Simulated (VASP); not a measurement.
VASP 6.6.1 run: LaAs

INCAR

```
NBANDS = 15
LWAVE = .FALSE.
GGA = PS
EDIFF = 1E-7
AMIX = 3
NELM = 67
SIGMA = 0.01
ENCUT = 520
BMIX = 0.0001
ISMEAR = 0
PREC = Accurate
ISIF = 2
IBRION = -1
NSW = 0
LREAL = .FALSE.
LASPH = .TRUE.
LCHARG = .FALSE.
IMIX = 1
```

KPOINTS

```
KPOINTS created by Atomic Simulation Environment
0
Gamma
6 6 6
0 0 0
```

POSCAR

```
La As
 1.0000000000000000
    -0.0000000000000000    3.4001315533467720    3.4001315533467720
     3.4001315533467720    0.0000000000000000    3.4001315533467720
     3.4001315533467720    3.4001315533467720    0.0000000000000000
 La  As
   1   1
Cartesian
  0.0000000000000000  0.0000000000000000 -0.0000000000000000
  1.7000657766733860  1.7000657766733860  1.7000657766733860
```

The recommended PBE PAW datasets give the neutral cell 16 valence electrons.

Command

```
mpirun -np 1 vasp_std
```

OSZICAR

```
N       E                     dE             d eps       ncg     rms          rms(c)
DAV:   1     0.139544419210E+03    0.13954E+03   -0.56130E+03   480   0.125E+03
DAV:   2     0.417519114532E+01   -0.13537E+03   -0.12534E+03   624   0.189E+02
DAV:   3    -0.122253016220E+02   -0.16400E+02   -0.16063E+02   647   0.108E+02
DAV:   4    -0.130904190866E+02   -0.86512E+00   -0.86130E+00   895   0.185E+01
DAV:   5    -0.131089365527E+02   -0.18517E-01   -0.18500E-01   657   0.292E+00    0.377E+00
DAV:   6    -0.403804282808E+02   -0.27271E+02   -0.18619E+02   758   0.541E+01    0.331E+01
DAV:   7    -0.233567429624E+04   -0.22953E+04   -0.14728E+04   680   0.217E+03    0.117E+02
DAV:   8    -0.228282428417E+05   -0.20493E+05   -0.11197E+05   832   0.303E+03    0.388E+02
```

Standard output (part)

```
POSCAR found type information on POSCAR LaAs
 POSCAR found :  2 types and       2 ions
 LDA part: xc-table for (Slater+PW92), standard interpolation
 POSCAR, INCAR and KPOINTS ok, starting setup
 WAVECAR not read
 entering main loop
|     EEEEEEE  RRRRRR   RRRRRR   OOOOOOO  RRRRRR      ###     ###     ###     |
|     E        R     R  R     R  O     O  R     R     ###     ###     ###     |
|     E        R     R  R     R  O     O  R     R     ###     ###     ###     |
|     EEEEE    RRRRRR   RRRRRR   O     O  RRRRRR       #       #       #      |
|     E        R    R   R    R   O     O  R    R      ###     ###     ###     |
|     EEEEEEE  R     R  R     R  OOOOOOO  R     R     ###     ###     ###     |
|     ERROR FEXCP: supplied Exchange-correletion table                        |
|      is too small, maximal index : 4297                                     |
|       ---->  I REFUSE TO CONTINUE WITH THIS SICK JOB ... BYE!!! <----       |
```

VASP stopped with an error.

Question: Find the fault in these files.

Answer: Mixing far too strong. VASP stopped with an error.

Run time: the VASP run behind this (2 atoms in its input) lasted 15 s of wall time on one MPI rank of Intel Xeon Platinum 8488C. The host was shared with other jobs.
